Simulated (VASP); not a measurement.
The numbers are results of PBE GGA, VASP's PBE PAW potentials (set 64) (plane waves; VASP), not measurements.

VASP input:

### KPOINTS
```
K-points
0
Gamma
  7 7 7
0 0 0
```

INCAR:
```
EDIFF = 1E-6
LWAVE = .False.
NELM = 100   ! most electronic steps
ISIF = 2
ISMEAR = 0
GGA = PE
SIGMA = 0.05
LMAXMIX = 4   ! l cut-off of mixed one-centre charges
LREAL = .False.   ! projection in real space or not
PREC = Accurate
ENCUT = 400   ! plane-wave cut-off (eV)
LASPH = .True.
SYSTEM = Mg2Ge
LCHARG = .False.
ALGO = Normal   ! blocked Davidson
```

POSCAR:
```
Mg2Ge
4.6087810
  0.0000000000   0.7071067165   0.7071067165
  0.7071067165   0.0000000000   0.7071067165
  0.7071067165   0.7071067165   0.0000000000
Mg Ge
2 1
Direct
  0.2500000000   0.2500000000   0.2500000000
  0.7500000000   0.7500000000   0.7500000000
  0.0000000000   0.0000000000   0.0000000000
```

POTCAR, in this order: Mg Ge_d (PBE.64 set). Program: vasp_std.

Output

File OSZICAR:
```
       N       E                     dE             d eps       ncg     rms          rms(c)
DAV:   1     0.729792116391E+02    0.72979E+02   -0.80364E+03   520   0.194E+03
DAV:   2     0.726383201428E+00   -0.72253E+02   -0.70341E+02   520   0.352E+02
DAV:   3    -0.855710702690E+01   -0.92835E+01   -0.90891E+01   660   0.952E+01
DAV:   4    -0.880787154936E+01   -0.25076E+00   -0.25072E+00   585   0.167E+01
DAV:   5    -0.881342291945E+01   -0.55514E-02   -0.55513E-02   656   0.268E+00    0.315E+00
DAV:   6    -0.840586478022E+01    0.40756E+00   -0.60425E-01   620   0.430E+00    0.163E+00
DAV:   7    -0.832764298810E+01    0.78222E-01   -0.28291E-01   635   0.371E+00    0.546E-01
DAV:   8    -0.832844452950E+01   -0.80154E-03   -0.18177E-02   635   0.233E+00    0.122E-01
DAV:   9    -0.832831641006E+01    0.12812E-03   -0.14706E-03   655   0.730E-01    0.276E-02
DAV:  10    -0.832834098517E+01   -0.24575E-04   -0.90878E-05   565   0.807E-02    0.118E-02
DAV:  11    -0.832834920531E+01   -0.82201E-05   -0.15892E-05   575   0.423E-02    0.340E-03
DAV:  12    -0.832834931707E+01   -0.11176E-06   -0.20072E-06   541   0.166E-02
   1 F= -.83283493E+01 E0= -.83283493E+01  d E =-.158094E-07
```

**OUTCAR**
```
------------------------ aborting loop because EDIFF is reached ----------------------------------------
  FORCE on cell =-STRESS in cart. coord.  units (eV):
  Direction    XX          YY          ZZ          XY          YZ          ZX
  --------------------------------------------------------------------------------------
  Total       -1.0031898     -1.0031898     -1.0031898      0.0000000      0.0000000     -0.0000000
  in kB      -23.2193791    -23.2193791    -23.2193791      0.0000000      0.0000000     -0.0000000
  external PRESSURE =     -23.2193791 kB  Pullay stress =       0.0000000 kB
  volume of cell :       69.22
      direct lattice vectors                 reciprocal lattice vectors
     0.000000000  3.258900000  3.258900000    -0.153426003  0.153426003  0.153426003
     3.258900000  0.000000000  3.258900000     0.153426003 -0.153426003  0.153426003
     3.258900000  3.258900000  0.000000000     0.153426003  0.153426003 -0.153426003
  FREE ENERGIE OF THE ION-ELECTRON SYSTEM (eV)
  ---------------------------------------------------
  free  energy   TOTEN  =        -8.3283493171 eV

  energy  without entropy=       -8.3283493013  energy(sigma->0) =       -8.32834931
```
(Selected blocks of OUTCAR.)

The compound is Mg2Ge in the antifluorite structure. The cell was not relaxed at this level. The run is one of a series of settings (KPOINTS 7×7×7 Γ-centred mesh against the base run), some of them coarse on purpose.
